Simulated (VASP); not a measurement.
Set up this calculation in VASP 6.6.1, as the native input.

```
Task                   : single point
Functional             : PBE
Potentials or basis    : VASP PAW PBE potentials, release 64 (Ca_sv, Y_sv, C, N)
Cutoff                 : 520 eV
k mesh                 : 6 × 6 × 4
Occupations            : gaussian, width 0.1 eV
Spin                   : no spin polarisation
Dipole correction      : no
Further INCAR settings : ALGO = Normal; EDIFF = 1e-06; NBANDS = 28
```

The structure of CaYC2N2 lies in POSCAR:

```
CaYC2N2
1.0
    3.6796106105      0.0311538709      0.0183852031
    1.7915221333      3.7511867923     -0.0217195730
    1.8087194066     -0.6176609098      5.9755575301
Ca Y C N
1 1 2 2
Direct
    0.0000000000      0.5000000000      0.5000000000
    0.0000000000      0.0000000000      0.0000000000
    0.6041396497      0.5989386452      0.1920694178
    0.3958603503      0.4010613548      0.8079305822
    0.3980383887      0.9218130139      0.2804248557
    0.6019616113      0.0781869861      0.7195751443
```

The input as run:

INCAR

```
SYSTEM = CaYC2N2
PREC     = Accurate       ! precision mode
ENCUT    = 520            ! plane-wave cutoff, eV
EDIFF    = 1E-6           ! SCF threshold, eV
ISMEAR   = 0              ! smearing method
SIGMA    = 0.1            ! smearing width, eV
LREAL    = .FALSE.        ! projectors in reciprocal space
LASPH    = .TRUE.         ! aspherical terms in the spheres
NELM     = 60             ! most SCF steps
ALGO     = Normal         ! electronic algorithm
ISIF     = 2              ! what is computed and relaxed
LWAVE    = .FALSE.        ! write WAVECAR
LCHARG   = .FALSE.        ! write CHGCAR
GGA      = PE             ! functional
NBANDS   = 28             ! bands
```

KPOINTS

```
Automatic mesh
0
G
  6 6 4
  0 0 0
```

Potentials or basis: VASP PAW PBE potentials, release 64 (Ca_sv, Y_sv, C, N).

Launch:

```sh
$ cat potpaw_PBE.64/Ca_sv/POTCAR potpaw_PBE.64/Y_sv/POTCAR potpaw_PBE.64/C/POTCAR potpaw_PBE.64/N/POTCAR > POTCAR
$ mpirun -np 1 vasp_std > vasp.out
```

Results of the run:

```
Pressure               : 0.3 GPa
Largest force          : 0.169 eV/Å
Band gap on the k mesh : zero (an odd number of electrons rules out a gap without spin polarisation)
```

Caveat: an odd number of electrons without spin polarisation forces a metal; a magnetic or distorted state may lie lower.

Run time: 5.4 min on 1 thread of Intel Xeon 8259CL (shared host), peak memory 0.35 GiB.
